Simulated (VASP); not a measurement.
A cell of Na₂S (antifluorite) near equilibrium:

```xyz
3
Lattice="0.0000 3.2760 3.2760 3.2760 0.0000 3.2760 3.2760 3.2760 0.0000" Properties=species:S:1:pos:R:3 pbc="T T T"
Na     1.6380     1.6380     1.6380
Na     4.9141     4.9141     4.9141
S      0.0000     0.0000     0.0000
```

These are PBE GGA, VASP's PBE PAW potentials (set 64) (plane waves; VASP 6.6.1) values and carry that method's errors.

| run | ΔE (meV/atom) | σxx | σyy | σzz | largest shear component, with its sign (GPa) | largest force (eV/Å) | gap (eV) |
|---|---|---|---|---|---|---|---|
| as it is | 0.0 | 0.18 | 0.18 | 0.18 | 0.00 | 0.000 | 2.47 |
| after one change | 8.1 | 2.49 | 0.94 | 0.94 | 0.00 | 0.000 | 2.55 |
Stress is in GPa, positive when the cell is compressed; gaps are those on the k-mesh, and 0.00 means metallic.

Question: Name the change that produced these shifts.
A) atom 1 (Na) moved by -0.025 Å along y
B) uniaxial strain of -4.0 % along x
C) shear strain γ_yz = -2.0 %
D) uniaxial strain of +1.5 % along y

Answer: B, uniaxial strain of -4.0 % along x

The compound is Na2S in the antifluorite structure.
